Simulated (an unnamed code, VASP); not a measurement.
# Na2C3 in VASP and in the unnamed code

```
CELL_PARAMETERS angstrom
3.37245 1.94709 2.68675
-3.37245 1.94709 2.68675
0.00000 -3.89417 2.68675
ATOMIC_POSITIONS crystal
Na 0.81876 0.81876 0.81876
Na 0.18124 0.18124 0.18124
C 0.00000 0.50000 0.00000
C 0.00000 0.00000 0.50000
C 0.50000 0.00000 0.00000
```

Change from the starting cell: species swapped into the Br2Cl3 type (R-3m, No. 166).

Alike in both runs: task relaxation of cell and atoms; functional PBE; k mesh 6 × 6 × 6; occupations gaussian, width 0.1 eV; no spin polarisation.

|  | VASP | unnamed code |
| --- | --- | --- |
| version | VASP 6.6.1 | unnamed code |
| potentials or method | VASP PAW PBE potentials, release 64 (Na_pv, C) | scalar-relativistic, plane waves, PAW |
| plane-wave cutoff (eV) | 600 | 420 |
| valence electrons in the cell | 26 | 30 |

The unnamed code gave:

```
gap on the k mesh at the Fermi level, each at its own relaxed structure (eV) : none
relaxed volume (Å³/atom)                                                     : 15.03
relaxed cell length with the largest relative difference (Å)                 : 4.658
energy change over the relaxation (meV/atom)                                 : -1114
```

Q: Estimate VASP's values.

A: gap on the k mesh at the Fermi level, each at its own relaxed structure (eV): none; relaxed volume (Å³/atom): 15.08; relaxed cell length with the largest relative difference (Å): 4.669; energy change over the relaxation (meV/atom): -1124.

A gap of «none» marks a metal or a gap that the smearing closes. The two sets of potentials don't hold the same shells in valence.

Caveats: the volume moved by over 15 % (VASP).

Cost of the runs:

- unnamed code: 57 s of wall time on 1 thread of an Arm Neoverse V1, started by `dft run input.yaml --threads 1 --pin off --max-ram 2048MiB --backend cpu --events-out ev --progress --plain --runs-dir out`.

Each time is that of a single run on a shared host, so it is rough. The unnamed code's time covers its whole relaxation, of 16 steps. The unnamed code was a development build. These times show the scale of the cost.
